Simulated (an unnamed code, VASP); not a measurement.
# Al3GaN4: VASP beside the unnamed code, part 2 of 3

Aim: how closely do two programs agree when they are given the same cell, functional and k mesh? The cell is generated by rule, not measured, and may not be a known phase. The cell is taken from a series of runs on this material, whose earlier steps may have relaxed, scaled, displaced or heated it; both programs get it as it stands.

VASP 6.6.1 and the unnamed code.

So far: Starting point; VASP: zone-centre phonons, LDA.

## Step 2: VASP: zone-centre phonons, LDA (continued)

Level of this step: LDA; plane waves and PAW (N, Al, Ga_d); invented cell (VASP).

From OUTCAR (step 2):

```text
ion  position               nearest neighbor table
   1  0.255  0.245  0.245-   5 1.88   6 1.88   7 1.88   8 1.93
   2  0.745  0.755  0.245-   5 1.88   6 1.88   7 1.88   8 1.93
   3  0.745  0.245  0.755-   5 1.88   6 1.88   7 1.88   8 1.93
   4  0.255  0.755  0.755-   5 1.88   6 1.88   7 1.88   8 1.93
   5  0.000  0.000  0.000-   1 1.88   2 1.88   3 1.88   4 1.88   6 3.09   7 3.09   8 3.09   7 3.09
                             8 3.09   6 3.09   8 3.09   8 3.09   6 3.09   7 3.09   7 3.09   6 3.09
   6  0.500  0.500  0.000-   1 1.88   2 1.88   3 1.88   4 1.88   5 3.09   7 3.09   8 3.09   7 3.09
                             8 3.09   5 3.09   7 3.09   7 3.09   5 3.09   8 3.09   8 3.09   5 3.09
   7  0.500  0.000  0.500-   1 1.88   2 1.88   3 1.88   4 1.88   5 3.09   6 3.09   8 3.09   5 3.09
                             6 3.09   6 3.09   8 3.09   6 3.09   5 3.09   8 3.09   5 3.09   8 3.09
   8  0.000  0.500  0.500-   1 1.93   2 1.93   3 1.93   4 1.93   5 3.09   6 3.09   7 3.09   5 3.09
                             6 3.09   5 3.09   7 3.09   5 3.09   6 3.09   7 3.09   6 3.09   7 3.09

  LATTYP: Found a simple cubic cell.
 ALAT       =     4.3700309256

 Subroutine GETGRP returns: Found 24 space group operations
 (whereof  8 operations were pure point group operations)

The static configuration has the point symmetry D_2d.
 The point group associated with its full space group is T_d .

 Found     20 irreducible k-points:

   k-points           NKPTS =     20   k-points in BZ     NKDIM =     20   number of bands    NBANDS=     29

   dimension x,y,z NGX =    36 NGY =   36 NGZ =   36
   dimension x,y,z NGXF=    72 NGYF=   72 NGZF=   72

   ENCUT  =  600.0 eV  44.10 Ry    6.64 a.u.   8.73  8.73  8.73*2*pi/ulx,y,z

   NELECT =      42.0000    total number of electrons

 k-points in reciprocal lattice and weights: Automatic mesh
   0.00000000  0.00000000  0.00000000       0.005
   0.16666667  0.00000000  0.00000000       0.028
   0.33333333  0.00000000  0.00000000       0.028
   0.50000000  0.00000000  0.00000000       0.014
   0.16666667  0.16666667  0.00000000       0.056
   0.33333333  0.16666667  0.00000000       0.111
   0.50000000  0.16666667  0.00000000       0.056
   0.33333333  0.33333333  0.00000000       0.056
   0.50000000  0.33333333  0.00000000       0.056
[...]
0.50000000  0.50000000  0.33333333       0.028
   0.50000000  0.50000000  0.50000000       0.005

 average (electrostatic) potential at core
       1 -60.1921       2 -60.1921       3 -60.1921       4 -60.1921       5 -69.9683
       6 -69.9683       7 -69.9683       8 -63.5142

  Total        0.3585297      0.3585297      0.3585297     -0.0000000      0.0000000     -0.0000000
  in kB        6.8830704      6.8830704      6.8830704     -0.0000000      0.0000000     -0.0000000
  external PRESSURE =       6.8830704 kB  Pullay stress =       0.0000000 kB

  energy-cutoff  :      600.00
[...]
1 f  =   21.597660 THz   135.702100 2PiTHz  720.420392 cm-1    89.320705 meV
             X         Y         Z           dx          dy          dz
      1.114796  1.070220  1.070220     0.106272    0.394501   -0.288228
      3.255235  3.299811  1.070220    -0.106272   -0.394501   -0.288228
      3.255235  1.070220  3.299811    -0.106272    0.394501    0.288228
      1.114796  3.299811  3.299811     0.106272   -0.394501    0.288228
      0.000000  0.000000  0.000000     0.000000    0.000000    0.000000
      2.185015  2.185015  0.000000     0.000000   -0.000000   -0.000000
      2.185015  0.000000  2.185015    -0.000000   -0.000000    0.000000
      0.000000  2.185015  2.185015     0.000000   -0.000000    0.000000

   2 f  =   21.597660 THz   135.702100 2PiTHz  720.420392 cm-1    89.320705 meV
             X         Y         Z           dx          dy          dz
      1.114796  1.070220  1.070220    -0.394174   -0.105052   -0.289121
      3.255235  3.299811  1.070220     0.394174    0.105052   -0.289121
      3.255235  1.070220  3.299811     0.394174   -0.105052    0.289121
      1.114796  3.299811  3.299811    -0.394174    0.105052    0.289121
      0.000000  0.000000  0.000000     0.000000    0.000000    0.000000
      2.185015  2.185015  0.000000     0.000000   -0.000000   -0.000000
      2.185015  0.000000  2.185015    -0.000000   -0.000000    0.000000
      0.000000  2.185015  2.185015    -0.000000   -0.000000    0.000000

   3 f  =   21.164372 THz   132.979673 2PiTHz  705.967469 cm-1    87.528771 meV
             X         Y         Z           dx          dy          dz
      1.114796  1.070220  1.070220    -0.288675    0.288675    0.288675
      3.255235  3.299811  1.070220     0.288675   -0.288675    0.288675
      3.255235  1.070220  3.299811     0.288675    0.288675   -0.288675
      1.114796  3.299811  3.299811    -0.288675   -0.288675   -0.288675
      0.000000  0.000000  0.000000     0.000000   -0.000000   -0.000000
      2.185015  2.185015  0.000000     0.000000    0.000000    0.000000
      2.185015  0.000000  2.185015    -0.000000    0.000000    0.000000
      0.000000  2.185015  2.185015     0.000000   -0.000000   -0.000000

   4 f  =   20.402685 THz   128.193849 2PiTHz  680.560308 cm-1    84.378686 meV
             X         Y         Z           dx          dy          dz
      1.114796  1.070220  1.070220     0.311624    0.343772   -0.118871
      3.255235  3.299811  1.070220     0.306051    0.349345    0.126160
      3.255235  1.070220  3.299811    -0.094872    0.187878    0.287626
      1.114796  3.299811  3.299811    -0.100445    0.182305   -0.280337
      0.000000  0.000000  0.000000    -0.170326   -0.182072   -0.002496
      2.185015  2.185015  0.000000    -0.072322   -0.428801   -0.002496
      2.185015  0.000000  2.185015    -0.072322   -0.182072   -0.005879
      0.000000  2.185015  2.185015     0.006657    0.016758    0.000230

   5 f  =   20.402685 THz   128.193849 2PiTHz  680.560308 cm-1    84.378686 meV
             X         Y         Z           dx          dy          dz
      1.114796  1.070220  1.070220    -0.173857    0.238032   -0.225662
      3.255235  3.299811  1.070220     0.254874   -0.190699   -0.335068
      3.255235  1.070220  3.299811    -0.146961   -0.273210   -0.252558
      1.114796  3.299811  3.299811     0.281771    0.155522   -0.308172
      0.000000  0.000000  0.000000    -0.087038    0.012047    0.192031
      2.185015  2.185015  0.000000    -0.036957    0.028372    0.192031
      2.185015  0.000000  2.185015    -0.036957    0.012047    0.452256
      0.000000  2.185015  2.185015     0.003402   -0.001109   -0.017675

   6 f  =   20.402685 THz   128.193849 2PiTHz  680.560308 cm-1    84.378686 meV
             X         Y         Z           dx          dy          dz
      1.114796  1.070220  1.070220     0.223965    0.051557    0.335325
      3.255235  3.299811  1.070220     0.137361    0.138161   -0.222057
      3.255235  1.070220  3.299811     0.383273   -0.259913    0.176017
      1.114796  3.299811  3.299811     0.296669   -0.346517   -0.062749
      0.000000  0.000000  0.000000    -0.419916    0.071355   -0.038791
      2.185015  2.185015  0.000000    -0.178299    0.168049   -0.038791
      2.185015  0.000000  2.185015    -0.178299    0.071355   -0.091356
      0.000000  2.185015  2.185015     0.016411   -0.006568    0.003570

   7 f  =   20.359915 THz   127.925118 2PiTHz  679.133658 cm-1    84.201804 meV
             X         Y         Z           dx          dy          dz
      1.114796  1.070220  1.070220    -0.335223   -0.416242    0.081019
      3.255235  3.299811  1.070220     0.222354    0.141336   -0.081019
      3.255235  1.070220  3.299811    -0.222354    0.416242    0.193887
      1.114796  3.299811  3.299811     0.335223   -0.141336   -0.193887
      0.000000  0.000000  0.000000     0.000000    0.056715    0.280173
      2.185015  2.185015  0.000000     0.138135    0.000000   -0.280173
      2.185015  0.000000  2.185015    -0.138135   -0.056715    0.000000
      0.000000  2.185015  2.185015    -0.000000   -0.000000   -0.000000

   8 f  =   20.359915 THz   127.925118 2PiTHz  679.133658 cm-1    84.201804 meV
             X         Y         Z           dx          dy          dz
      1.114796  1.070220  1.070220     0.256473   -0.161858    0.418331
      3.255235  3.299811  1.070220     0.073346   -0.344985   -0.418331
      3.255235  1.070220  3.299811    -0.073346    0.161858    0.088512
      1.114796  3.299811  3.299811    -0.256473    0.344985   -0.088512
      0.000000  0.000000  0.000000     0.000000   -0.165728   -0.092018
      2.185015  2.185015  0.000000     0.254679   -0.000000    0.092018
      2.185015  0.000000  2.185015    -0.254679    0.165728   -0.000000
      0.000000  2.185015  2.185015    -0.000000    0.000000    0.000000

   9 f  =   20.359915 THz   127.925118 2PiTHz  679.133658 cm-1    84.201804 meV
             X         Y         Z           dx          dy          dz
      1.114796  1.070220  1.070220     0.146457    0.012151    0.134306
      3.255235  3.299811  1.070220     0.380502    0.246196   -0.134306
      3.255235  1.070220  3.299811    -0.380502   -0.012151   -0.392653
      1.114796  3.299811  3.299811    -0.146457   -0.246196    0.392653
      0.000000  0.000000  0.000000     0.000000   -0.264788    0.117603
      2.185015  2.185015  0.000000    -0.129815   -0.000000   -0.117603
      2.185015  0.000000  2.185015     0.129815    0.264788   -0.000000
      0.000000  2.185015  2.185015    -0.000000    0.000000    0.000000

  10 f  =   18.846581 THz   118.416563 2PiTHz  628.654286 cm-1    77.943163 meV
             X         Y         Z           dx          dy          dz
      1.114796  1.070220  1.070220    -0.148443    0.068806    0.094263
      3.255235  3.299811  1.070220    -0.152938    0.073301   -0.100029
      3.255235  1.070220  3.299811    -0.333108   -0.305656    0.278928
      1.114796  3.299811  3.299811    -0.337604   -0.310151   -0.284694
      0.000000  0.000000  0.000000    -0.174802    0.169306    0.004122
      2.185015  2.185015  0.000000     0.347439   -0.085181    0.004122
      2.185015  0.000000  2.185015     0.347439    0.169306   -0.002074
      0.000000  2.185015  2.185015     0.112133    0.054642    0.001330

  11 f  =   18.846581 THz   118.416563 2PiTHz  628.654286 cm-1    77.943163 meV
             X         Y         Z           dx          dy          dz
      1.114796  1.070220  1.070220    -0.299296    0.307223    0.346925
      3.255235  3.299811  1.070220     0.100368   -0.092441    0.165680
      3.255235  1.070220  3.299811    -0.180621   -0.155012    0.228251
      1.114796  3.299811  3.299811     0.219043    0.244652    0.284354
    [... 145 further lines ...]
      2.185015  0.000000  2.185015     0.067763    0.027190    0.353501
      0.000000  2.185015  2.185015     0.109077    0.043768    0.569368

 MACROSCOPIC STATIC DIELECTRIC TENSOR IONIC CONTRIBUTION
 ------------------------------------------------------
           3.797264     0.000000     0.000000
           0.000000     3.797264     0.000000
           0.000000     0.000000     3.797264
 ------------------------------------------------------

 ELASTIC MODULI CONTR FROM IONIC RELAXATION (kBar)
 Direction    XX          YY          ZZ          XY          YZ          ZX
 --------------------------------------------------------------------------------
 XX          -3.0028      1.1810      1.1810      0.0000      0.0000     -0.0000
 YY           1.1810     -3.0028      1.1810     -0.0000      0.0000      0.0000
 ZZ           1.1810      1.1810     -3.0028      0.0000     -0.0000     -0.0000
 XY           0.0000     -0.0000      0.0000   -496.5813     -0.0000     -0.0000
 YZ          -0.0000      0.0000     -0.0000     -0.0000   -496.5813     -0.0000
 ZX          -0.0000      0.0000     -0.0000     -0.0000     -0.0000   -496.5813
 --------------------------------------------------------------------------------

 PIEZOELECTRIC TENSOR IONIC CONTR  for field in x, y, z        (C/m^2)
          XX          YY          ZZ          XY          YZ          ZX
  --------------------------------------------------------------------------------
  x     0.00000    -0.00000     0.00000     0.00000     1.28338     0.00000
  y     0.00000    -0.00000     0.00000     0.00000     0.00000     1.28338
  z    -0.00000     0.00000    -0.00000     1.28338     0.00000     0.00000
```

[end of part 2 of 3]

[Lines on the potential files, build, host, timing and source positions are cut from VASP's logs without a mark.]

[Logs are printed without paths, hosts, clocks, repeated set-up lines and the standing remarks that a program may print on its own settings, such as how far it seeks lower states.]

[Hosts, paths, dates, database ids (printed as entryN), source tags and the programs' standing remarks are cut or masked in the printed files.]

[VASP runs that did not converge can be left out without a line of their own.]
